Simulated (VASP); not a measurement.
Calculation: LDA (Ceperley-Alder, Perdew-Zunger), VASP's LDA PAW potentials (set 64) (plane waves; VASP).

VASP input:

**POSCAR**
```
TaC
1.0
  0.0000000000   2.2106966688   2.2106966688
  2.2106966688   0.0000000000   2.2106966688
  2.2106966688   2.2106966688   0.0000000000
Ta C
1 1
Cart
  0.0000000000   0.0000000000   0.0000000000
  2.2106966688   2.2106966688   2.2106966688
```

File KPOINTS:
```
Automatic mesh
0
Gamma
14 14 14
0 0 0
```

### INCAR
```
# general
SYSTEM   =  TaC
PREC     =  Accurate
ENCUT    =  620
LREAL    =  .FALSE.
LASPH    =  .TRUE.

# electronic loop
EDIFF    =  1E-6
NELM     =  100
ALGO     =  Normal
LMAXMIX  =  6

# smearing
ISMEAR   =  1
SIGMA    =  0.1

# ions
IBRION   =  2
NSW      =  40
ISIF     =  3
EDIFFG   =  -0.02

# output
LWAVE    =  .FALSE.
LCHARG   =  .FALSE.
```

POTCAR, in this order: Ta_pv C (LDA.64 set). Program: vasp_std.

Output

OSZICAR:
```
       N       E                     dE             d eps       ncg     rms          rms(c)
DAV:   1     0.874797234617E+02    0.87480E+02   -0.91484E+03  2288   0.153E+03
DAV:   2    -0.241812236305E+02   -0.11166E+03   -0.10704E+03  2668   0.346E+02
DAV:   3    -0.277268952808E+02   -0.35457E+01   -0.34918E+01  2884   0.545E+01
DAV:   4    -0.277804413441E+02   -0.53546E-01   -0.51548E-01  2671   0.619E+00
DAV:   5    -0.277812570685E+02   -0.81572E-03   -0.81455E-03  2970   0.647E-01    0.261E+01
DAV:   6    -0.244013346922E+02    0.33799E+01   -0.16266E+01  2491   0.321E+01    0.100E+01
DAV:   7    -0.243215485429E+02    0.79786E-01   -0.35809E-01  2521   0.538E+00    0.604E+00
DAV:   8    -0.242888598555E+02    0.32689E-01   -0.71216E-02  2463   0.234E+00    0.355E-01
DAV:   9    -0.242874859760E+02    0.13739E-02   -0.89537E-03  2639   0.606E-01    0.151E-01
DAV:  10    -0.242873034406E+02    0.18254E-03   -0.11036E-03  2597   0.342E-01    0.275E-02
DAV:  11    -0.242872901641E+02    0.13277E-04   -0.67061E-05  2591   0.805E-02    0.131E-02
DAV:  12    -0.242872903017E+02   -0.13761E-06   -0.20007E-06  2215   0.165E-02
   1 F= -.24287290E+02 E0= -.24287282E+02  d E =-.242873E+02
```

**OUTCAR**
```
------------------------ aborting loop because EDIFF is reached ----------------------------------------
  FORCE on cell =-STRESS in cart. coord.  units (eV):
  Direction    XX          YY          ZZ          XY          YZ          ZX
  --------------------------------------------------------------------------------------
  Total       -0.0163035     -0.0163035     -0.0163035      0.0000000      0.0000000      0.0000000
  in kB       -1.2088561     -1.2088561     -1.2088561      0.0000000      0.0000000      0.0000000
  external PRESSURE =      -1.2088561 kB  Pullay stress =       0.0000000 kB
  volume of cell :       21.61
      direct lattice vectors                 reciprocal lattice vectors
     0.000000000  2.210696669  2.210696669    -0.226173046  0.226173046  0.226173046
     2.210696669  0.000000000  2.210696669     0.226173046 -0.226173046  0.226173046
     2.210696669  2.210696669  0.000000000     0.226173046  0.226173046 -0.226173046
  FREE ENERGIE OF THE ION-ELECTRON SYSTEM (eV)
  ---------------------------------------------------
  free  energy   TOTEN  =       -24.2872903017 eV

  energy  without entropy=      -24.2872648259  energy(sigma->0) =      -24.28728181

 reached required accuracy - stopping structural energy minimisation
```
(Selected blocks of OUTCAR.)

OUTCAR:
```
 val. band max:        8.5898533086   @ k =   0.5000   0.2143   0.0000

 cond. band min:       8.6427706125   @ k =   0.1429   0.0714   0.0000


 Fermi energy:         8.6294227834

 k-point     1 :       0.0000    0.0000    0.0000
  band No.  band energies     occupation
      1     -26.2383      2.00000
      2     -26.2383      2.00000
      3     -26.2383      2.00000
      4      -6.2464      2.00000
      5       7.1328      2.00000
      6       7.1328      2.00000
      7       7.1328      2.00000
      8       8.0839      2.00000
      9       8.0839      2.00000
     10       8.0839      2.00000
     11       9.1943     -0.00000

 k-point     2 :       0.0714    0.0000    0.0000
  band No.  band energies     occupation
      1     -26.2805      2.00000
      2     -26.2425      2.00000
      3     -26.2425      2.00000
      4      -6.0955      2.00000
      5       6.4170      2.00000
      6       6.7989      2.00000
      7       6.7989      2.00000
      8       7.6525      2.00000
      9       7.6525      2.00000
     10       8.5072      2.07091
     11      10.2542     -0.00000

 k-point     3 :       0.1429    0.0000    0.0000
  band No.  band energies     occupation
      1     -26.3968      2.00000
      2     -26.2542      2.00000
      3     -26.2542      2.00000
      4      -5.6594      2.00000
      5       5.2130      2.00000
      6       5.7613      2.00000
      7       5.7613      2.00000
      8       7.9362      2.00000
      9       7.9362      2.00000
     10       8.9756     -0.00001
     11      11.8723      0.00000

 k-point     4 :       0.2143    0.0000    0.0000
  band No.  band energies     occupation
      1     -26.5606      2.00000
      2     -26.2709      2.00000
      3     -26.2709      2.00000
      4      -4.9826      2.00000
      5       3.9242      2.00000
      6       4.7799      2.00000
      7       4.7799      2.00000
      8       8.5596      1.91834
      9       8.5596      1.91834
...
```

Unless said otherwise, spin-orbit coupling is left out, though it shifts the bands of the heavy elements here.

The compound is TaC in the rock salt structure. It was relaxed first. The electron count is odd and the run is not spin-polarised, which forces a metal.
